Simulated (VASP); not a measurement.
# CsCaF3 (Pm-3m) in VASP: single point with r2SCAN+rVV10

Aim: the single point of CsCaF3 with r2SCAN+rVV10.

Program: VASP 6.6.1. These are calculated values, not measurements. Logs are shortened: lines on timing, memory, paths and dates and some standing lists are left out, and cuts for length are marked.

### Step 1. Starting point

It takes space group Pm-3m (No. 221, cubic). Conventional cell: a = 4.490 Å, b = 4.490 Å, c = 4.490 Å, α = 90.00°, β = 90.00°, γ = 90.00°. Cs (site symmetry m-3m) has 12 F at 3.18 Å as nearest neighbours. Ca (site symmetry m-3m) is surrounded by 6 F at 2.25 Å. F (site symmetry 4/mmm) has 2 Ca at 2.25 Å as nearest neighbours.

The cell was built by a generator and needn't be a form met in nature.

### Step 2. Single point, r2SCAN+rVV10

POSCAR reads:

```
CsCaF3
1.0
    4.4903109430      0.0000000000      0.0000000000
    0.0000000000      4.4903109430      0.0000000000
    0.0000000000      0.0000000000      4.4903109430
Cs Ca F
1 1 3
Direct
    0.0000000000      0.0000000000      0.0000000000
    0.5000000000      0.5000000000      0.5000000000
    0.5000000000      0.5000000000      0.0000000000
    0.5000000000      0.0000000000      0.5000000000
    0.0000000000      0.5000000000      0.5000000000
```

INCAR.step1 reads:

```
PREC     = Accurate       # precision mode
ENCUT    = 520            # plane-wave cutoff, eV
ISMEAR   = -1             # smearing method
SIGMA    = 0.03           # smearing width, eV
LREAL    = False          # projectors in reciprocal space
LASPH    = True           # aspherical terms in the spheres
NELM     = 100            # most SCF steps
NBANDS   = 28             # bands
GGA      = PE             # functional
ALGO     = Normal         # electronic algorithm
EDIFF    = 1E-4           # SCF threshold, eV
LWAVE    = True           # write WAVECAR
LCHARG   = False          # write CHGCAR
```

INCAR.step2 reads:

```
PREC     = Accurate       # precision mode
ENCUT    = 520            # plane-wave cutoff, eV
EDIFF    = 1E-6           # SCF threshold, eV
ISMEAR   = -1             # smearing method
SIGMA    = 0.03           # smearing width, eV
LREAL    = False          # projectors in reciprocal space
LASPH    = True           # aspherical terms in the spheres
NELM     = 100            # most SCF steps
ALGO     = Normal         # electronic algorithm
ISIF     = 2              # what is computed and relaxed
LWAVE    = False          # write WAVECAR
LCHARG   = False          # write CHGCAR
METAGGA  = R2SCAN         # meta-GGA
LMIXTAU  = True         
LUSE_VDW = True         
IVDW_NL  = 2            
BPARAM   = 11.95        
CPARAM   = 0.0093       
NBANDS   = 28             # bands
ISTART   = 1
```

KPOINTS reads:

```
regular mesh
0
Gamma
  6 6 6
```

Potentials or basis: VASP PAW PBE potentials, release 64 (Cs_sv, Ca_sv, F).

On the command line:

```console
$ cat potpaw_PBE.64/Cs_sv/POTCAR potpaw_PBE.64/Ca_sv/POTCAR potpaw_PBE.64/F/POTCAR > POTCAR
$ cp INCAR.step1 INCAR
$ mpirun -np 1 vasp_std > vasp.out
$ cp INCAR.step2 INCAR
$ mpirun -np 1 vasp_std > vasp.out
```

OUTCAR:

```text
PREC = Accurate
   ENCUT = 520
   EDIFF = 1E-6
   ISMEAR = -1
   LREAL = False
   LASPH = True
   NELM = 100
   ISIF = 2
   METAGGA = R2SCAN
   IVDW_NL = 2
   BPARAM = 11.95
   ISTART = 1

 ion  position               nearest neighbor table
   1  0.000  0.000  0.000-
   2  0.500  0.500  0.500-   3 2.25   4 2.25   5 2.25   3 2.25   4 2.25   5 2.25
   3  0.500  0.500  0.000-   2 2.25   2 2.25
   4  0.500  0.000  0.500-   2 2.25   2 2.25
   5  0.000  0.500  0.500-   2 2.25   2 2.25

  LATTYP: Found a simple cubic cell.
 ALAT       =     4.4903109430

  Lattice vectors:

 A1 = (   4.4903109430,   0.0000000000,   0.0000000000)
 A2 = (   0.0000000000,   4.4903109430,   0.0000000000)
 A3 = (   0.0000000000,   0.0000000000,   4.4903109430)

Analysis of symmetry for initial positions (statically):
=====================================================================
 Subroutine PRICEL returns:
 Original cell was already a primitive cell.

 Routine SETGRP: Setting up the symmetry group for a
 simple cubic supercell.

 Subroutine GETGRP returns: Found 48 space group operations
 (whereof 48 operations were pure point group operations)
 out of a pool of 48 trial point group operations.

The static configuration has the point symmetry O_h .

Analysis of symmetry for dynamics (positions and initial velocities):
=====================================================================
 Subroutine PRICEL returns:
 Original cell was already a primitive cell.

 Routine SETGRP: Setting up the symmetry group for a
 simple cubic supercell.

 Subroutine GETGRP returns: Found 48 space group operations
 (whereof 48 operations were pure point group operations)
 out of a pool of 48 trial point group operations.

The dynamic configuration has the point symmetry O_h .

 Subroutine INISYM returns: Found 48 space group operations
 (whereof 48 operations are pure point group operations),
 and found     1 'primitive' translations

----------------------------------------------------------------------------------------

                                     Primitive cell

  volume of cell :      90.5377

  direct lattice vectors                    reciprocal lattice vectors
     4.490310943  0.000000000  0.000000000     0.222701727  0.000000000  0.000000000
     0.000000000  4.490310943  0.000000000     0.000000000  0.222701727  0.000000000
     0.000000000  0.000000000  4.490310943     0.000000000  0.000000000  0.222701727

  length of vectors
     4.490310943  4.490310943  4.490310943     0.222701727  0.222701727  0.222701727

  position of ions in fractional coordinates (direct lattice)
     0.000000000  0.000000000  0.000000000
     0.500000000  0.500000000  0.500000000
     0.500000000  0.500000000  0.000000000
     0.500000000  0.000000000  0.500000000
     0.000000000  0.500000000  0.500000000

  ion indices of the primitive-cell ions
   primitive index   ion index
                 1           1
                 2           2
                 3           3
                 4           4
                 5           5

----------------------------------------------------------------------------------------

 KPOINTS: regular mesh

Automatic generation of k-mesh.
 Grid dimensions read from file:
 generate k-points for:    6    6    6

 Generating k-lattice:

  Cartesian coordinates                     Fractional coordinates (reciprocal lattice)
     0.037116954  0.000000000  0.000000000     0.166666667  0.000000000  0.000000000
     0.000000000  0.037116954  0.000000000     0.000000000  0.166666667  0.000000000
     0.000000000  0.000000000  0.037116954     0.000000000  0.000000000  0.166666667

  Length of vectors
     0.037116954  0.037116954  0.037116954

  Shift w.r.t. Gamma in fractional coordinates (k-lattice)
     0.000000000  0.000000000  0.000000000

 Subroutine IBZKPT returns following result:
 ===========================================

 Found     20 irreducible k-points:

 Following reciprocal coordinates:
            Coordinates               Weight
  0.000000  0.000000  0.000000      1.000000
  0.166667  0.000000  0.000000      6.000000
  0.333333  0.000000  0.000000      6.000000
  0.500000  0.000000  0.000000      3.000000
  0.166667  0.166667  0.000000     12.000000
  0.333333  0.166667  0.000000     24.000000
[... 12 lines left out ...]
  0.500000  0.500000  0.333333      6.000000
  0.500000  0.500000  0.500000      1.000000
   k-points           NKPTS =     20   k-points in BZ     NKDIM =     20   number of bands    NBANDS=     28
   number of dos      NEDOS =    301   number of ions     NIONS =      5
   total plane-waves  NPLWV =  46656
   dimension x,y,z NGX =    36 NGY =   36 NGZ =   36
   dimension x,y,z NGXF=    72 NGYF=   72 NGZF=   72
   ions per type =               1   1   3
   NGX,Y,Z   is equivalent  to a cutoff of  13.33, 13.33, 13.33 a.u.
   NGXF,Y,Z  is equivalent  to a cutoff of  26.66, 26.66, 26.66 a.u.
 SYSTEM =  unknown system
   PREC   = accura    normal or accurate (medium, high low for compatibility)
   ISTART =      1    job   : 0-new  1-cont  2-samecut
   ICHARG =      0    charge: 1-file 2-atom 10-const
   ISPIN  =      1    spin polarized calculation?
   LNONCOLLINEAR =      F non collinear calculations
   LSORBIT =      F    spin-orbit coupling
   LASPH  =      T    aspherical Exc in radial PAW
   ENCUT  =  520.0 eV  38.22 Ry    6.18 a.u.   8.35  8.35  8.35*2*pi/ulx,y,z
   NELM   =    100;   NELMIN=  2; NELMDL=  0     # of ELM steps
   EDIFF  = 0.1E-05   stopping-criterion for ELM
   LREAL  =      F    real-space projection
   EDIFFG = 0.1E-04   stopping-criterion for IOM
   NSW    =      0    number of steps for IOM
   IBRION =     -1    ionic relax: 0-MD 1-quasi-New 2-CG
   NFREE  =      0    steps in history (QN), initial steepest desc. (CG)
   ISIF   =      2    stress and relaxation
   ISYM   =      2    0-nonsym 1-usesym 2-fastsym
   POTIM  = 0.5000    time-step for ionic-motion
   TEBEG  =    0.0;   TEEND  =   0.0 temperature during run
   PSTRESS=    0.0 pullay stress
   NELECT =      40.0000    total number of electrons
   NUPDOWN=      -1.0000    fix difference up-down
   EMIN   =  10.00;   EMAX   =-10.00  energy-range for DOS
   EFERMI =   0.00;   METHOD = LEGACY
   ISMEAR =    -1;   SIGMA  =   0.03  broadening in eV -4-tet -1-fermi 0-gaus
   EFERMI_NEDOS =   21; number of points for ismear=-14 and -15
   IALGO  =     38    algorithm
   IMIX   =      4    mixing-type and parameters
     AMIX     =   0.40;   BMIX     =  1.00
     AMIX_MAG =   1.60;   BMIX_MAG =  1.00
  volume/ion in A,a.u.               =      18.11       122.20
  Fermi-wavevector in a.u.,A,eV,Ry     =   1.246862  2.356228 21.152502  1.554665
  Thomas-Fermi vector in A             =   2.381020
   LORBIT       =      0    0 simple, 1 ext, 2 COOP (PROOUT), +10 PAW based schemes
   METAGGA = R2SCAN    functional components
   LHFCALC =     F    Hartree Fock is set to
   AEXX    =    0.0000 exact exchange contribution
   IVDW_NL    =     2    kernel type
   BPARAM     =11.9500
   IVDW    =     0    specifies the selected vdW correction
   LEPSILON=     F    determine dielectric tensor
   LRPA    =     F    only Hartree local field effects (RPA)
 non-spin polarized calculation
  energy-cutoff  :      520.00
  volume of cell :       90.54
 maximum number of plane-waves:      2469
 NGX is ok and might be reduce to    36
   NGX = 17   NGY = 17   NGZ = 17

 number of electron      40.0000012 magnetization

 Free energy of the ion-electron system (eV)
  ---------------------------------------------------
  ext. energy  EPLUGINS =         0.00000000
  ---------------------------------------------------
  free energy    TOTEN  =       -58.63492573 eV

  energy without entropy =      -58.63492573  energy(sigma->0) =      -58.63492573

 E-fermi :  -1.3448     XC(G=0):  -9.7963

 val. band max:       -2.1700361576   @ k =   0.5000   0.5000   0.5000
 cond. band min:       5.8831986880   @ k =   0.0000   0.0000   0.0000
 fundamental gap:      8.0532348456
 Fermi energy:        -1.3448465299

 k-point     1 :       0.0000    0.0000    0.0000
  band No.  band energies     occupation
      1     -38.8999      2.00000
      2     -22.5368      2.00000
      3     -22.3640      2.00000
      4     -22.3640      2.00000
      5     -19.7419      2.00000
      6     -19.1705      2.00000
[... 20 lines left out ...]
     27       9.8082      0.00000
     28       9.8082      0.00000

 k-point     2 :       0.1667    0.0000    0.0000
  band No.  band energies     occupation
      1     -38.8986      2.00000
      2     -22.5732      2.00000
      3     -22.4239      2.00000
      4     -22.3634      2.00000
      5     -19.7520      2.00000
      6     -19.1693      2.00000
[... 20 lines left out ...]
     27       9.7589      0.00000
     28      10.0836      0.00000

 k-point     3 :       0.3333    0.0000    0.0000
  band No.  band energies     occupation
      1     -38.8960      2.00000
      2     -22.7188      2.00000
      3     -22.4466      2.00000
      4     -22.3621      2.00000
      5     -19.7724      2.00000
      6     -19.1669      2.00000
[... 20 lines left out ...]
     27       9.6172      0.00000
     28      10.0469      0.00000

 k-point     4 :       0.5000    0.0000    0.0000
  band No.  band energies     occupation
      1     -38.8948      2.00000
      2     -22.7973      2.00000
      3     -22.4427      2.00000
      4     -22.3614      2.00000
      5     -19.7826      2.00000
      6     -19.1657      2.00000
[... 454 lines left out ...]
     27       9.9624      0.00000
     28      11.0244      0.00000

 k-point    19 :       0.5000    0.5000    0.3333
  band No.  band energies     occupation
      1     -38.8859      2.00000
      2     -22.7734      2.00000
      3     -22.7734      2.00000
      4     -22.6882      2.00000
      5     -19.7640      2.00000
      6     -18.6779      2.00000
[... 20 lines left out ...]
     27      10.3980      0.00000
     28      11.1706      0.00000

 k-point    20 :       0.5000    0.5000    0.5000
  band No.  band energies     occupation
      1     -38.8846      2.00000
      2     -22.7721      2.00000
      3     -22.7721      2.00000
      4     -22.7721      2.00000
      5     -19.7557      2.00000
      6     -18.5269      2.00000
[... 20 lines left out ...]
     27      11.4568      0.00000
     28      11.4568      0.00000

------------------------ aborting loop because EDIFF is reached ----------------------------------------

  FORCE on cell =-STRESS in cart. coord.  units (eV):
  Direction    XX          YY          ZZ          XY          YZ          ZX
  --------------------------------------------------------------------------------------
  -------------------------------------------------------------------------------------
  Total        0.2301149      0.2301149      0.2301149      0.0000000      0.0000000      0.0000000
  in kB        4.0721718      4.0721718      4.0721718      0.0000000      0.0000000      0.0000000
  external PRESSURE =       4.0721718 kB  Pullay stress =       0.0000000 kB

 VOLUME and BASIS-vectors are now :
 -----------------------------------------------------------------------------
  energy-cutoff  :      520.00
  volume of cell :       90.54
      direct lattice vectors                 reciprocal lattice vectors
     4.490310943  0.000000000  0.000000000     0.222701727  0.000000000  0.000000000
     0.000000000  4.490310943  0.000000000     0.000000000  0.222701727  0.000000000
     0.000000000  0.000000000  4.490310943     0.000000000  0.000000000  0.222701727

 POSITION                                       TOTAL-FORCE (eV/Angst)
 -----------------------------------------------------------------------------------
      0.00000      0.00000      0.00000         0.000000      0.000000      0.000000
      2.24516      2.24516      2.24516         0.000000      0.000000      0.000000
      2.24516      2.24516      0.00000         0.000000      0.000000      0.000000
      2.24516      0.00000      2.24516         0.000000      0.000000      0.000000
      0.00000      2.24516      2.24516         0.000000      0.000000      0.000000
 -----------------------------------------------------------------------------------
    total drift:                                0.000000      0.000000      0.000000

  FREE ENERGIE OF THE ION-ELECTRON SYSTEM (eV)
  ---------------------------------------------------
  free  energy   TOTEN  =       -58.6349257327 eV

  energy  without entropy=      -58.6349257327  energy(sigma->0) =      -58.63492573
```

Run time: 1.9 min. Hardware: 1 thread of Intel Xeon 6975P-C (Granite Rapids), shared host; peak memory 0.42 GiB.

Results:

- Free energy: -58.6349 eV
- Pressure: 0.4 GPa
- Band gap on the k mesh: 8.05 eV, indirect (least direct gap 8.06 eV)

Caveat: the PAW data sets were made with another functional, which shifts forces and pressure a little; spin-orbit coupling is left out, which moves the levels of the heavy elements.
